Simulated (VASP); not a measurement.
OSZICAR of a VASP run on Ho (hcp):

**OSZICAR**
```
       N       E                     dE             d eps       ncg     rms          rms(c)
DAV:   1     0.878625145812E+02    0.87863E+02   -0.82020E+03  1842   0.128E+03
DAV:   2    -0.472628628093E+01   -0.92589E+02   -0.91098E+02  2356   0.559E+02
DAV:   3    -0.965753276656E+01   -0.49312E+01   -0.47335E+01  2805   0.975E+01
DAV:   4    -0.986751976100E+01   -0.20999E+00   -0.20234E+00  2818   0.131E+01
DAV:   5    -0.987284647533E+01   -0.53267E-02   -0.53071E-02  2723   0.240E+00    0.240E+01
DAV:   6    -0.986099930686E+01    0.11847E-01   -0.30906E-02  2817   0.228E+00    0.143E+01
DAV:   7    -0.986458261376E+01   -0.35833E-02   -0.52489E-02  2676   0.305E+00    0.313E-01
DAV:   8    -0.986416335595E+01    0.41926E-03   -0.32148E-03  2443   0.619E-01    0.589E-02
DAV:   9    -0.986417350606E+01   -0.10150E-04   -0.23507E-04  2806   0.184E-01    0.316E-02
DAV:  10    -0.986416833102E+01    0.51750E-05   -0.22489E-05  2803   0.506E-02    0.331E-02
DAV:  11    -0.986416849269E+01   -0.16167E-06   -0.88838E-07  1560   0.118E-02
   1 F= -.98641685E+01 E0= -.98651283E+01  d E =-.986417E+01
       N       E                     dE             d eps       ncg     rms          rms(c)
DAV:   1    -0.101187779592E+02   -0.25461E+00   -0.45455E+00  2344   0.215E+01    0.299E+00
DAV:   2    -0.996481654942E+01    0.15396E+00   -0.41635E-01  2391   0.836E+00    0.133E+00
DAV:   3    -0.988805999761E+01    0.76757E-01   -0.16320E-01  2521   0.508E+00    0.499E-01
DAV:   4    -0.988727109465E+01    0.78890E-03   -0.11005E-02  2443   0.130E+00    0.374E-01
DAV:   5    -0.988726552398E+01    0.55707E-05   -0.12998E-03  2499   0.413E-01    0.334E-02
DAV:   6    -0.988723665213E+01    0.28872E-04   -0.10877E-04  2900   0.140E-01    0.194E-02
DAV:   7    -0.988722844964E+01    0.82025E-05   -0.10799E-05  2550   0.343E-02    0.426E-03
DAV:   8    -0.988722808361E+01    0.36603E-06   -0.52562E-07  1162   0.146E-02
   2 F= -.98872281E+01 E0= -.98878251E+01  d E =-.230596E-01
       N       E                     dE             d eps       ncg     rms          rms(c)
DAV:   1    -0.989313049574E+01   -0.59020E-02   -0.10053E-01  2306   0.307E+00    0.460E-01
DAV:   2    -0.988979857158E+01    0.33319E-02   -0.97988E-03  2442   0.137E+00    0.198E-01
DAV:   3    -0.988809999188E+01    0.16986E-02   -0.32019E-03  2531   0.720E-01    0.668E-02
DAV:   4    -0.988805303478E+01    0.46957E-04   -0.30108E-04  2537   0.220E-01    0.497E-02
DAV:   5    -0.988804916860E+01    0.38662E-05   -0.28181E-05  2486   0.594E-02    0.542E-03
DAV:   6    -0.988804827823E+01    0.89037E-06   -0.16104E-06  1340   0.230E-02
   3 F= -.98880483E+01 E0= -.98887588E+01  d E =-.238798E-01
       N       E                     dE             d eps       ncg     rms          rms(c)
DAV:   1    -0.988810922446E+01   -0.60056E-04   -0.12375E-03  2289   0.348E-01    0.539E-02
DAV:   2    -0.988806750168E+01    0.41723E-04   -0.12594E-04  2521   0.156E-01    0.229E-02
DAV:   3    -0.988804579939E+01    0.21702E-04   -0.39987E-05  2536   0.802E-02    0.757E-03
DAV:   4    -0.988804488834E+01    0.91105E-06   -0.34951E-06  1670   0.249E-02
   4 F= -.98880449E+01 E0= -.98887675E+01  d E =-.238764E-01
       N       E                     dE             d eps       ncg     rms          rms(c)
DAV:   1    -0.988989155691E+01   -0.18458E-02   -0.60007E-02  2453   0.223E+00    0.163E-01
DAV:   2    -0.988906863955E+01    0.82292E-03   -0.14780E-03  2623   0.437E-01    0.106E-01
DAV:   3    -0.988867715684E+01    0.39148E-03   -0.48137E-04  2913   0.219E-01    0.522E-02
DAV:   4    -0.988867263025E+01    0.45266E-05   -0.74635E-05  2683   0.734E-02    0.246E-02
DAV:   5    -0.988867219295E+01    0.43730E-06   -0.30066E-06  1656   0.207E-02
   5 F= -.98886722E+01 E0= -.98896211E+01  d E =-.627305E-03
       N       E                     dE             d eps       ncg     rms          rms(c)
DAV:   1    -0.989157364955E+01   -0.29010E-02   -0.13097E-01  2438   0.330E+00    0.247E-01
DAV:   2    -0.988979885901E+01    0.17748E-02   -0.32097E-03  2623   0.645E-01    0.148E-01
DAV:   3    -0.988894764865E+01    0.85121E-03   -0.10454E-03  2908   0.324E-01    0.678E-02
DAV:   4    -0.988893779300E+01    0.98556E-05   -0.16641E-04  2675   0.110E-01    0.334E-02
DAV:   5    -0.988893744478E+01    0.34822E-06   -0.82556E-06  2253   0.319E-02
   6 F= -.98889374E+01 E0= -.98902184E+01  d E =-.892556E-03
```

Problem. Which electronic solver shows in the log?

Solution. It is blocked Davidson (ALGO = Normal, or the opening steps of other solvers). The INCAR had ALGO = Normal.

Problem. Can the final energy be trusted as converged?

Solution. The run converged. It stopped with EDIFF = 1E-6, NELM = 100, NSW = 60 and EDIFFG = -0.01 after 6 ionic steps (PBEsol GGA, plane waves, VASP's PBE PAW potentials (set 64)). The 4f electrons are frozen in the core of the lanthanide potential, so 4f levels and their magnetism are missing. Energy and stress use the plane-wave basis of the starting cell.

The compound is Ho in the hcp structure. This run relaxes it. Symmetry was kept, so distortions that lower it aren't found.
